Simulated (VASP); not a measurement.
Level of theory: HSE06 screened hybrid, VASP's PBE PAW potentials (set 64) (plane waves; VASP).

A VASP calculation is set up with these files.

### POSCAR
```
SnSi62
21.8741490
  0.5000000091   0.0000000000   0.0000000000
  0.0000000000   0.5000000091   0.0000000000
  0.0000000000   0.0000000000   0.5000000091
Si Sn
62 1
Cart
  0.2496891437   0.0011434917   0.0009895809
  0.3103996344   0.0661755648   0.0662178426
  0.3736015691   0.1264899594   0.0021519259
  0.4339975182   0.1896707931   0.0661306803
  0.3735734822   0.0020971175   0.1264870001
  0.4337942970   0.0662712571   0.1896321805
  0.4997032737   0.0004141707   0.0004347740
  0.0604260164   0.0635442234   0.0635706507
  0.1234128939   0.1247299570   0.0000391433
  0.1856459224   0.1879657161   0.0617958210
  0.2498778327   0.2501850668   0.0003034842
  0.3121011316   0.3143725861   0.0618462163
  0.3753643787   0.3766038062   0.0000132458
  0.4365296770   0.4396744912   0.0634976689
  0.1234875932   0.0000043340   0.1246916697
  0.1856467500   0.0617369671   0.1880055163
  0.2455078429   0.1291868559   0.1292058827
  0.3709379193   0.2544495201   0.1291724666
  0.4383034838   0.3143565870   0.1879625517
  0.2498304863   0.0002236065   0.2502623977
  0.3120881078   0.0617271708   0.3144607992
  0.3707351920   0.1292074121   0.2545466985
  0.4382951663   0.1879290041   0.3143602523
  0.3754398866   0.4999484157   0.3766509392
  0.4365479056   0.0635015124   0.4397306951
  0.4990064814   0.2504108007   0.0009436545
  0.0615831688   0.3137607945   0.0619035027
  0.1252787968   0.3748433434   0.4988759533
  0.1863427662   0.4385247665   0.0618929575
  0.4979644498   0.1265111131   0.1265058886
  0.0619957775   0.1879931900   0.1880685165
  0.1233878845   0.2503749945   0.1239564576
  0.1904096613   0.3096853161   0.1838170828
  0.2497236557   0.3766993506   0.1239468783
  0.3120748279   0.4380744925   0.1880784516
  0.4988948546   0.0011852965   0.2504345725
  0.0616262127   0.0618986661   0.3138171819
  0.1234135039   0.1239199137   0.2504029300
  0.1905865490   0.1838086452   0.3094829068
  0.3162372723   0.3095363212   0.3095280255
  0.3761272517   0.3766324677   0.2503689423
  0.4381630047   0.4384071876   0.3137706578
  0.1252546944   0.4988100938   0.3748947500
  0.1862661121   0.0620383887   0.4384323477
  0.2497432887   0.1240125184   0.3766368906
  0.3120619160   0.1880051093   0.4381428855
  0.3760780266   0.2502956306   0.3766058566
  0.4380576152   0.3137916202   0.4383743405
  0.0000128757   0.3766167026   0.1246716548
  0.0622748015   0.4377543168   0.1881167507
  0.4997966688   0.2502110654   0.2502696593
  0.0636920808   0.3118217310   0.3118885086
  0.1274036263   0.3726388622   0.2488390081
  0.1881956858   0.4363527118   0.3118954080
  0.0000491029   0.1246326526   0.3766481903
  0.0624389008   0.1881097256   0.4375897805
  0.1276401225   0.2488274818   0.3724923474
  0.1882127272   0.3118637215   0.4363735707
  0.2512426266   0.3724940131   0.3725143038
  0.3119319659   0.4376411053   0.4376656406
  0.0012607722   0.3748471575   0.3748513322
  0.0622630692   0.4378315291   0.4379080785
  0.2800203932   0.2199773871   0.2199118139
```

INCAR:
```
! general
SYSTEM    =  SnSi62
PREC      =  Normal
ENCUT     =  400   ! plane-wave cut-off (eV)
LREAL     =  Auto
LASPH     =  .TRUE.   ! aspherical one-centre terms
ISYM      =  0
NELECT    =  253.0

! electronic loop
EDIFF     =  1E-5   ! SCF stop (eV)
NELM      =  50   ! most electronic steps
NELMIN    =  4
ALGO      =  Normal
LMAXMIX   =  4   ! l cut-off of mixed one-centre charges

! smearing
ISMEAR    =  0   ! Gaussian
SIGMA     =  0.05   ! width (eV)

! functional
GGA       =  PE
LHFCALC   =  .TRUE.
AEXX      =  0.25
HFSCREEN  =  0.2
PRECFOCK  =  Fast

! spin
ISPIN     =  2   ! spin-polarised
MAGMOM    =  63*0.0476
NUPDOWN   =  3

! ions
ISIF      =  0

! output
LWAVE     =  .FALSE.
LCHARG    =  .FALSE.
LORBIT    =  10
```

File KPOINTS:
```
kpoints
0
G
  1 1 1
0 0 0
```

POTCAR, in this order: Si Sn (PBE.64 set). Program: vasp_gam. Read from the step before: WAVECAR.

Output of the run:

File OSZICAR:
```
       N       E                     dE             d eps       ncg     rms          rms(c)
DAV:   1    -0.379250944409E+03   -0.37925E+03   -0.12420E+01   640   0.801E+00    0.190E+01
DAV:   2    -0.379374575177E+03   -0.12363E+00   -0.36369E-01   720   0.125E+00    0.124E+01
DAV:   3    -0.379366623550E+03    0.79516E-02   -0.24779E-02   720   0.258E-01    0.738E+00
DAV:   4    -0.379362259454E+03    0.43641E-02   -0.56307E-03   696   0.116E-01    0.428E+00
DAV:   5    -0.379366238304E+03   -0.39788E-02   -0.38466E-03   712   0.856E-02    0.246E+00
DAV:   6    -0.379383090064E+03   -0.16852E-01   -0.93394E-03   704   0.130E-01    0.142E+00
DAV:   7    -0.379390436231E+03   -0.73462E-02   -0.89048E-03   704   0.136E-01    0.808E-01
DAV:   8    -0.379390932533E+03   -0.49630E-03   -0.20022E-03   728   0.763E-02    0.454E-01
DAV:   9    -0.379391551819E+03   -0.61929E-03   -0.62937E-04   720   0.434E-02    0.262E-01
DAV:  10    -0.379392294124E+03   -0.74231E-03   -0.40486E-04   728   0.340E-02    0.158E-01
DAV:  11    -0.379393166248E+03   -0.87212E-03   -0.46855E-04   712   0.362E-02    0.106E-01
DAV:  12    -0.379394185620E+03   -0.10194E-02   -0.58022E-04   720   0.402E-02    0.855E-02
DAV:  13    -0.379395371143E+03   -0.11855E-02   -0.70686E-04   720   0.443E-02    0.823E-02
DAV:  14    -0.379396738328E+03   -0.13672E-02   -0.84783E-04   720   0.486E-02    0.862E-02
DAV:  15    -0.379398294291E+03   -0.15560E-02   -0.10078E-03   712   0.530E-02    0.922E-02
DAV:  16    -0.379400032770E+03   -0.17385E-02   -0.11778E-03   728   0.574E-02    0.985E-02
DAV:  17    -0.379401928736E+03   -0.18960E-02   -0.13434E-03   712   0.613E-02    0.104E-01
DAV:  18    -0.379403935188E+03   -0.20065E-02   -0.14814E-03   720   0.645E-02    0.108E-01
DAV:  19    -0.379405985049E+03   -0.20499E-02   -0.15700E-03   712   0.664E-02    0.110E-01
DAV:  20    -0.379407999444E+03   -0.20144E-02   -0.15913E-03   736   0.668E-02    0.110E-01
DAV:  21    -0.379409899447E+03   -0.19000E-02   -0.15313E-03   720   0.654E-02    0.107E-01
DAV:  22    -0.379411619800E+03   -0.17204E-02   -0.13956E-03   720   0.625E-02    0.103E-01
DAV:  23    -0.379413119950E+03   -0.15002E-02   -0.12277E-03   720   0.584E-02    0.969E-02
DAV:  24    -0.379414385075E+03   -0.12651E-02   -0.10252E-03   744   0.533E-02    0.896E-02
DAV:  25    -0.379415420887E+03   -0.10358E-02   -0.82770E-04   728   0.478E-02    0.817E-02
DAV:  26    -0.379416248754E+03   -0.82787E-03   -0.65097E-04   712   0.423E-02    0.736E-02
DAV:  27    -0.379416897736E+03   -0.64898E-03   -0.50266E-04   720   0.371E-02    0.656E-02
DAV:  28    -0.379417398711E+03   -0.50097E-03   -0.38162E-04   720   0.323E-02    0.580E-02
DAV:  29    -0.379417780753E+03   -0.38204E-03   -0.28642E-04   712   0.279E-02    0.510E-02
DAV:  30    -0.379418069372E+03   -0.28862E-03   -0.21355E-04   712   0.241E-02    0.445E-02
DAV:  31    -0.379418285887E+03   -0.21651E-03   -0.15844E-04   720   0.207E-02    0.387E-02
DAV:  32    -0.379418447404E+03   -0.16152E-03   -0.11693E-04   704   0.178E-02    0.336E-02
DAV:  33    -0.379418567361E+03   -0.11996E-03   -0.85861E-05   720   0.152E-02    0.290E-02
DAV:  34    -0.379418656139E+03   -0.88778E-04   -0.63381E-05   664   0.131E-02    0.250E-02
DAV:  35    -0.379418721696E+03   -0.65557E-04   -0.47217E-05   656   0.115E-02    0.216E-02
DAV:  36    -0.379418770041E+03   -0.48346E-04   -0.34448E-05   608   0.992E-03    0.185E-02
DAV:  37    -0.379418805595E+03   -0.35554E-04   -0.25189E-05   544   0.868E-03    0.159E-02
DAV:  38    -0.379418831730E+03   -0.26136E-04   -0.19887E-05   496   0.759E-03    0.137E-02
DAV:  39    -0.379418851053E+03   -0.19322E-04   -0.14421E-05   472   0.659E-03    0.117E-02
DAV:  40    -0.379418865258E+03   -0.14205E-04   -0.10359E-05   408   0.568E-03    0.100E-02
DAV:  41    -0.379418875725E+03   -0.10467E-04   -0.83917E-06   416   0.494E-03    0.863E-03
DAV:  42    -0.379418883434E+03   -0.77091E-05   -0.57924E-06   384   0.424E-03
   1 F= -.37941888E+03 E0= -.37941887E+03  d E =-.207134E-04  mag=     3.0000
```

File OUTCAR:
```
------------------------ aborting loop because EDIFF is reached ----------------------------------------
  volume of cell :     1308.29
      direct lattice vectors                 reciprocal lattice vectors
    10.937074700  0.000000000  0.000000000     0.091432127  0.000000000  0.000000000
     0.000000000 10.937074700  0.000000000     0.000000000  0.091432127  0.000000000
     0.000000000  0.000000000 10.937074700     0.000000000  0.000000000  0.091432127
 POSITION                                       TOTAL-FORCE (eV/Angst)
 -----------------------------------------------------------------------------------
      5.46174      0.02501      0.02165        -0.015657      0.075538      0.084955
      6.78973      1.44753      1.44846         0.017747     -0.036619     -0.039231
      8.17222      2.76686      0.04707         0.013966     -0.015125      0.112127
      9.49333      4.14889      1.44655         0.036504     -0.018719     -0.038328
      8.17160      0.04587      2.76680         0.015871      0.105652     -0.019781
      9.48888      1.44963      4.14804         0.020211     -0.025643     -0.008149
     10.93058      0.00906      0.00951        -0.074340      0.068268      0.077236
      1.32177      1.38998      1.39055         0.089173      0.008244      0.011953
      2.69955      2.72836      0.00086         0.053217      0.026166      0.066745
      4.06085      4.11159      1.35173        -0.010157     -0.086957      0.075788
      5.46586      5.47259      0.00664        -0.096773      0.094052      0.083526
      6.82695      6.87663      1.35283         0.097174      0.015896      0.069258
      8.21078      8.23789      0.00029        -0.038189     -0.052446      0.076652
      9.54872      9.61751      1.38896        -0.007576     -0.093678      0.012309
      2.70119      0.00009      2.72752         0.043790      0.069469      0.025388
      4.06086      1.35044      4.11246        -0.007113      0.092909     -0.092993
      5.37028      2.82585      2.82627        -0.093368     -0.156633     -0.146301
      8.11395      5.56587      2.82554         0.155858      0.095139     -0.153942
      9.58752      6.87628      4.11152        -0.090333      0.019442     -0.088831
      5.46483      0.00489      5.47428        -0.080809      0.071534      0.094527
      6.82666      1.35023      6.87856         0.092522      0.081545      0.009254
      8.10952      2.82630      5.56799         0.144544     -0.130863      0.102492
      9.58733      4.11079      6.87636        -0.086628     -0.095935      0.018561
      8.21243     10.93595      8.23892        -0.030834      0.071446     -0.058876
      9.54911      1.38904      9.61873        -0.015410      0.013723     -0.092625
     10.91534      5.47752      0.02064        -0.077505      0.013496      0.082444
      1.34708      6.86325      1.35409         0.086890     -0.021999      0.049982
      2.74037      8.19938     10.91249         0.007686     -0.018239      0.089031
      4.07609      9.59236      1.35386         0.031185     -0.083172      0.050290
     10.89255      2.76732      2.76721        -0.104592     -0.019424     -0.021790
      1.35610      4.11219      4.11384         0.071027     -0.074729     -0.071467
      2.69900      5.47674      2.71144         0.077916      0.110369     -0.006132
      4.16505      6.77410      4.02084        -0.151905      0.149936     -0.094122
      5.46249      8.23998      2.71123        -0.115347     -0.076351     -0.004892
      6.82637      9.58251      4.11406         0.078536     -0.073015     -0.080403
     10.91290      0.02593      5.47804        -0.079366      0.075249      0.010506
      1.34802      1.35398      6.86448         0.076440      0.053240     -0.020480
      2.69957      2.71064      5.47735         0.073789     -0.005255      0.107438
      4.16892      4.02066      6.76968        -0.130611     -0.104206      0.134343
      6.91742      6.77084      6.77066         0.103845      0.133915      0.140337
      8.22746      8.23851      5.47661         0.011449     -0.078189      0.106678
      9.58444      9.58978      6.86347        -0.050192     -0.073480     -0.024885
      2.73984     10.91105      8.20050         0.018811      0.091910     -0.023700
      4.07441      1.35704      9.59033         0.023255      0.050495     -0.074857
      5.46292      2.71267      8.23861        -0.114428     -0.017434     -0.075515
      6.82609      4.11245      9.58400         0.083993     -0.082377     -0.067929
      8.22639      5.47500      8.23793         0.014821      0.114034     -0.078860
      9.58214      6.86392      9.58907        -0.047162     -0.022883     -0.074768
      0.00028      8.23817      2.72709        -0.068578     -0.057176      0.025666
      1.36221      9.57550      4.11489         0.102038     -0.096086      0.004850
     10.93263      5.47315      5.47444        -0.065380      0.077342      0.083857
      1.39321      6.82084      6.82230         0.104270      0.041938      0.029117
      2.78685      8.15116      5.44314        -0.026868      0.023915     -0.001383
      4.11662      9.54484      6.82245        -0.033713     -0.102636      0.024651
      0.00107      2.72623      8.23886        -0.068827      0.030768     -0.065304
      1.36580      4.11474      9.57190         0.096810      0.000998     -0.092351
      2.79202      5.44289      8.14795        -0.021597     -0.006503      0.013548
      4.11699      6.82175      9.54530        -0.025726      0.032471     -0.090822
      5.49572      8.14799      8.14843         0.000299      0.014191      0.021638
      6.82325      9.57303      9.57356         0.004367     -0.099650     -0.099770
      0.02758      8.19946      8.19955        -0.087663     -0.024198     -0.017621
      1.36195      9.57719      9.57887         0.072005     -0.078182     -0.074277
      6.12521      4.81182      4.81038        -0.003361      0.004511      0.005239
 -----------------------------------------------------------------------------------
    total drift:                               -0.042808      0.026328      0.056241
  FREE ENERGIE OF THE ION-ELECTRON SYSTEM (eV)
  ---------------------------------------------------
  free  energy   TOTEN  =      -379.4188834340 eV

  energy  without entropy=     -379.4188627207  energy(sigma->0) =     -379.41887308

  exchange ACFDT corr.  =         0.00000000  see jH, gK, PRB 81, 115126

 total charge

# of ion       s       p       d       tot
------------------------------------------
    1        0.756   0.948   0.000   1.704
    2        0.750   0.941   0.000   1.692
    3        0.749   0.964   0.000   1.713
    4        0.750   0.941   0.000   1.692
    5        0.749   0.964   0.000   1.713
    6        0.751   0.941   0.000   1.692
    7        0.751   0.968   0.000   1.719
    8        0.749   0.964   0.000   1.713
    9        0.751   0.965   0.000   1.716
   10        0.750   0.966   0.000   1.716
   11        0.751   0.965   0.000   1.717
   12        0.750   0.966   0.000   1.716
   13        0.751   0.965   0.000   1.716
   14        0.749   0.964   0.000   1.713
   15        0.752   0.965   0.000   1.716
   16        0.750   0.966   0.000   1.716
   17        0.774   0.903   0.000   1.677
   18        0.775   0.903   0.000   1.678
   19        0.750   0.966   0.000   1.716
   20        0.751   0.965   0.000   1.717
   21        0.750   0.966   0.000   1.716
   22        0.774   0.904   0.000   1.677
   23        0.750   0.966   0.000   1.716
   24        0.751   0.965   0.000   1.716
   25        0.749   0.964   0.000   1.713
...
```
(Selected blocks of OUTCAR.)

The cell is charged, with a uniform compensating background. The supercell is sampled at Γ alone, which is coarse: total energies, pressure and levels can be off, energies of defects by several tenths of an eV.

The cell is a supercell with a defect, built from Si (diamond): Sn_Si-vac_Si, charge -1. The total moment is held at 3 μB (a quartet) by NUPDOWN; the doublet isn't compared here and may lie lower, so this need not be the ground state. The cell's shape comes from a PBE relaxation.
